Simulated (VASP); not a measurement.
# B9CN9O2 in VASP: notebook, part 2 of 2

VASP 6.6.1.

## Step 4: Single point, PBEsol

Input file INCAR:

```
SYSTEM = B9CN9O2
ALGO = Fast
EDIFF = 1E-6
ENCUT = 520
GGA = PS
ISIF = 2
ISMEAR = -1
LASPH = .TRUE.
LCHARG = .TRUE.
LELF = .TRUE.
LREAL = Auto
LVHAR = .TRUE.
LWAVE = .FALSE.
NBANDS = 60
NELM = 100
PREC = Accurate
SIGMA = 0.02
```

Input file KPOINTS:

```
k-points
0
G
  2 2 1
  0 0 0
```

Input file POSCAR:

```
B9CN9O2
1.0
    7.5300000000      0.0000000000      0.0000000000
   -3.7650000000      6.5211710000      0.0000000000
    0.0000000000      0.0000000000     13.0000000000
B N C O
9 9 1 2
Direct
   -0.0001639047      0.0008937045      0.0629319231
   -0.0001578782      0.3341838452      0.0628099231
   -0.0000920244      0.6674462301      0.0629581538
    0.3332201918      0.0007891221      0.0629591538
    0.3330160071      0.3341597698      0.0630876154
    0.3331865033      0.6675172297      0.0628536923
    0.6665177733      0.0008650287      0.0627487692
    0.6666360146      0.3340916838      0.0632016923
    0.6665134474      0.6676845309      0.0629106923
    0.2220763238      0.1119579597      0.0631008462
    0.2220603991      0.4452812233      0.0627146154
    0.2220787158      0.7786150678      0.0628300000
    0.5554104143      0.1119613333      0.0628434615
    0.5554006885      0.4453206334      0.0637551538
    0.5554233796      0.7786603050      0.0624325385
    0.8887463842      0.1119501390      0.0628134615
    0.8887504295      0.4452830634      0.0627623077
    0.8887268203      0.7786135343      0.0631286154
    0.5790749648      0.5203369149      0.3288876154
    0.4819480587      0.6018629170      0.3244417692
    0.6762162785      0.4388901932      0.3338283846
```

Run with:

```bash
> cat potpaw_PBE.64/B/POTCAR potpaw_PBE.64/N/POTCAR potpaw_PBE.64/C/POTCAR potpaw_PBE.64/O/POTCAR > POTCAR
> mpirun -np 1 vasp_std > vasp.out
```

Wall time 7.6 min (1 thread of Intel Xeon Platinum 8259CL at 2.50GHz (Skylake/Cascade Lake), shared host); peak memory 0.72 GiB.

Results (log left out):

```yaml
Free_energy: -188.2190 eV
Largest_force: 0.709 eV/Å
Band_gap_on_the_k_mesh: 4.46 eV, direct
```

Forces on the atoms (eV/Å):
```
B   -0.001  0.002  0.007
B   -0.002  0.001  0.004
B    0.003 -0.004  0.005
B    0.003 -0.001  0.002
B   -0.002 -0.001 -0.007
B   -0.002  0.002 -0.004
B   -0.002 -0.001 -0.001
B    0.004 -0.001  0.007
B   -0.003  0.001 -0.015
N    0.000  0.001 -0.001
N    0.001  0.000  0.002
N   -0.002  0.001 -0.002
N   -0.002  0.002 -0.002
N   -0.002  0.001  0.006
N    0.001 -0.001  0.002
N    0.001  0.000 -0.002
N   -0.003  0.000 -0.006
N   -0.001 -0.002  0.002
C    0.009 -0.003  0.005
O   -0.630  0.323 -0.040
O    0.629 -0.321  0.037
```

Levels at points of the mesh, in eV from the valence-band top:
| k point | band 40 | band 41 | band 42 | band 43 | band 44 | band 45 | band 46 | band 47 | band 48 | band 49 |
| --- | --- | --- | --- | --- | --- | --- | --- | --- | --- | --- |
| (0.00, 0.00, 0.00) | -2.55 | -1.33 | -1.33 | -0.01 | 0.00 | 4.46 | 4.60 | 4.61 | 5.50 | 5.53 |
| (0.50, 0.00, 0.00) | -1.10 | -1.08 | -1.07 | -1.07 | -0.91 | 4.71 | 5.11 | 5.32 | 5.37 | 5.41 |
| (0.00, 0.50, 0.00) | -1.10 | -1.08 | -1.08 | -1.07 | -0.91 | 4.71 | 5.12 | 5.32 | 5.36 | 5.41 |
| (0.50, 0.50, 0.00) | -1.10 | -1.08 | -1.07 | -1.07 | -0.92 | 4.71 | 5.04 | 5.32 | 5.36 | 5.42 |

Caveat: the k mesh is coarse (spacing up to 0.48 Å⁻¹), so the values aren't converged; the standard files for N, O and F lose accuracy on very short bonds; the PAW data sets were made with another functional, which shifts forces and pressure a little. PBEsol gaps usually lie below the measured ones, often by a third to a half.

## Step 5: Single point, PBEsol

Input file INCAR:

```
SYSTEM = B9CN9O2
  ALGO = Fast
  EDIFF = 1E-7
  ENCUT = 520
  GGA = PS
  ISIF = 2
  ISMEAR = -1
  LASPH = .TRUE.
  LCHARG = .TRUE.
  LELF = .TRUE.
  LREAL = Auto
  LVHAR = .TRUE.
  LWAVE = .FALSE.
  NBANDS = 60
  NELM = 100
  PREC = Accurate
  SIGMA = 0.02
```

KPOINTS is that of step 4.

Input file POSCAR:

```
B9CN9O2
1.0
    7.5300000000      0.0000000000      0.0000000000
   -3.7650000000      6.5211710000      0.0000000000
    0.0000000000      0.0000000000     13.0000000000
B N C O
9 9 1 2
Direct
    0.0001997609      0.0009966002      0.0618216154
    0.0001651273      0.3343082094      0.0618718462
    0.0002437492      0.6675669140      0.0619149231
    0.3335616759      0.0009098059      0.0619205385
    0.3334096980      0.3342539246      0.0618866923
    0.3335037751      0.6676481877      0.0618496154
    0.6668559241      0.0010053409      0.0617935385
    0.6669431788      0.3342382833      0.0620681538
    0.6668875918      0.6677257812      0.0616926923
    0.2224186809      0.1120639223      0.0619511538
    0.2224117967      0.4454002203      0.0617999231
    0.2224209541      0.7787311512      0.0618104615
    0.5557553101      0.1120814038      0.0618556923
    0.5557252476      0.4454334965      0.0622687692
    0.5557748245      0.7787552266      0.0614923077
    0.8890870289      0.1120662225      0.0618353077
    0.8890822981      0.4453970000      0.0618118462
    0.8890834247      0.7787378985      0.0619331538
    0.5770011252      0.5752094217      0.3353596154
    0.4787219396      0.6556268805      0.3324650000
    0.6753359654      0.4948753836      0.3385973846
```

Run with:

```bash
> cat potpaw_PBE.64/B/POTCAR potpaw_PBE.64/N/POTCAR potpaw_PBE.64/C/POTCAR potpaw_PBE.64/O/POTCAR > POTCAR
> mpirun -np 1 vasp_std > vasp.out
```

It took 8.8 min on 1 thread of Intel Xeon Platinum 8259CL at 2.50GHz (Skylake/Cascade Lake), shared host; peak memory 0.72 GiB.

The run converged. Its results:

```
Free energy            : -188.2139 eV
Largest force          : 0.710 eV/Å
Band gap on the k mesh : 4.44 eV, direct
```

Forces on the atoms (eV/Å):
```
B    0.000  0.001  0.006
B   -0.003  0.001  0.003
B    0.003 -0.003  0.009
B    0.002 -0.002  0.003
B   -0.001 -0.002 -0.005
B   -0.003  0.004 -0.001
B   -0.003 -0.002 -0.003
B    0.002  0.002  0.011
B   -0.002  0.001 -0.021
N   -0.001  0.001 -0.003
N    0.000  0.000  0.002
N   -0.002  0.000 -0.004
N   -0.001  0.001 -0.003
N   -0.002  0.002  0.005
N    0.002 -0.001  0.008
N    0.000  0.000 -0.001
N   -0.002  0.000 -0.008
N   -0.002  0.000  0.002
C    0.014 -0.005  0.003
O   -0.636  0.315 -0.027
O    0.633 -0.312  0.024
```

Levels at points of the mesh, in eV from the valence-band top:
| k point | band 41 | band 42 | band 43 | band 44 | band 45 | band 46 | band 47 | band 48 |
| --- | --- | --- | --- | --- | --- | --- | --- | --- |
| (0.00, 0.00, 0.00) | -1.33 | -1.33 | -0.01 | 0.00 | 4.44 | 4.60 | 4.61 | 5.49 |
| (0.50, 0.00, 0.00) | -1.08 | -1.07 | -1.07 | -0.91 | 4.71 | 5.08 | 5.29 | 5.37 |
| (0.00, 0.50, 0.00) | -1.08 | -1.08 | -1.07 | -0.91 | 4.71 | 5.09 | 5.28 | 5.36 |
| (0.50, 0.50, 0.00) | -1.08 | -1.07 | -1.07 | -0.91 | 4.69 | 5.03 | 5.32 | 5.36 |

Caveat: the k mesh is coarse (spacing up to 0.48 Å⁻¹), so the values aren't converged; the standard files for N, O and F lose accuracy on very short bonds; the PAW data sets were made with another functional, which shifts forces and pressure a little.

## Step 6: Single point, PBEsol

Input file INCAR:

```
  PREC = Accurate
  ENCUT = 520
  EDIFF = 1E-7
  ISMEAR = -1
  SIGMA = 0.02
  LREAL = Auto
  LASPH = T
  NELM = 100
  ALGO = Fast
  ISIF = 2
  LWAVE = F
  LCHARG = F
  GGA = PS
  NBANDS = 60
```

Input file KPOINTS:

```
regular mesh
0
Gamma
  2 2 1
```

Input file POSCAR:

```
B9CN9O2
1.0
    7.5300000000      0.0000000000      0.0000000000
   -3.7650000000      6.5211710000      0.0000000000
    0.0000000000      0.0000000000     13.0000000000
B N C O
9 9 1 2
Direct
    0.0013928827      0.0015679699      0.0609240000
    0.0013252984      0.3349061081      0.0611210000
    0.0014077044      0.6681628192      0.0610051538
    0.3347305639      0.0015020308      0.0610068462
    0.3346491458      0.3348210007      0.0608523846
    0.3346424940      0.6682470066      0.0611016923
    0.6680287801      0.0016092202      0.0610588462
    0.6680890077      0.3348510567      0.0610435385
    0.6681062257      0.6682111234      0.0606416923
    0.2235937446      0.1126432661      0.0609211538
    0.2236002573      0.4459912184      0.0611195385
    0.2235927007      0.7793184690      0.0609230769
    0.5569337144      0.1126610543      0.0609810769
    0.5568950575      0.4459909118      0.0608619231
    0.5569618531      0.7793000674      0.0610276154
    0.8902591383      0.1126540003      0.0610768462
    0.8902540392      0.4459832444      0.0609261538
    0.8902767142      0.7793345704      0.0608414615
    0.5699406166      0.6273062001      0.3407835385
    0.4690915657      0.7050282840      0.3421000769
    0.6708177183      0.5496083449      0.3396828462
```

Potentials or basis: VASP PAW PBE potentials, release 64 (B, N, C, O).

Run with:

```bash
> cat potpaw_PBE.64/B/POTCAR potpaw_PBE.64/N/POTCAR potpaw_PBE.64/C/POTCAR potpaw_PBE.64/O/POTCAR > POTCAR
> mpirun -np 1 vasp_std > vasp.out
```

It took 6.4 min on 1 thread of Intel Xeon Platinum 8259CL at 2.50GHz (Skylake/Cascade Lake), shared host; peak memory 0.73 GiB.

It converged, with:

```yaml
Free_energy: -188.2124 eV
Largest_force: 0.708 eV/Å
Band_gap_on_the_k_mesh: 4.44 eV, direct
```

Forces on the atoms (eV/Å):
```
B    0.000 -0.002 -0.003
B   -0.003  0.000 -0.003
B    0.000  0.000  0.001
B    0.000 -0.001  0.000
B    0.001  0.000 -0.001
B   -0.002  0.000  0.002
B   -0.001  0.003  0.001
B    0.002  0.001  0.002
B    0.003 -0.001  0.000
N    0.000  0.001  0.001
N    0.001  0.000  0.000
N    0.001  0.000 -0.002
N    0.000  0.000 -0.001
N    0.000  0.000  0.001
N   -0.001  0.000  0.002
N   -0.001  0.000  0.001
N    0.001  0.000  0.000
N    0.000  0.000 -0.001
C   -0.006  0.004  0.002
O   -0.635  0.299  0.011
O    0.639 -0.304 -0.013
```

Levels at points of the mesh, in eV from the valence-band top:
| k point | band 41 | band 42 | band 43 | band 44 | band 45 | band 46 | band 47 | band 48 |
| --- | --- | --- | --- | --- | --- | --- | --- | --- |
| (0.00, 0.00, 0.00) | -1.32 | -1.32 | 0.00 | 0.00 | 4.44 | 4.60 | 4.62 | 5.48 |
| (0.50, 0.00, 0.00) | -1.08 | -1.08 | -1.07 | -0.91 | 4.72 | 5.07 | 5.29 | 5.38 |
| (0.00, 0.50, 0.00) | -1.08 | -1.07 | -1.07 | -0.91 | 4.72 | 5.08 | 5.29 | 5.37 |
| (0.50, 0.50, 0.00) | -1.08 | -1.07 | -1.07 | -0.91 | 4.68 | 5.03 | 5.36 | 5.38 |

Caveat: the k mesh is coarse (spacing up to 0.48 Å⁻¹), so the values aren't converged; the standard files for N, O and F lose accuracy on very short bonds; the PAW data sets were made with another functional, which shifts forces and pressure a little.
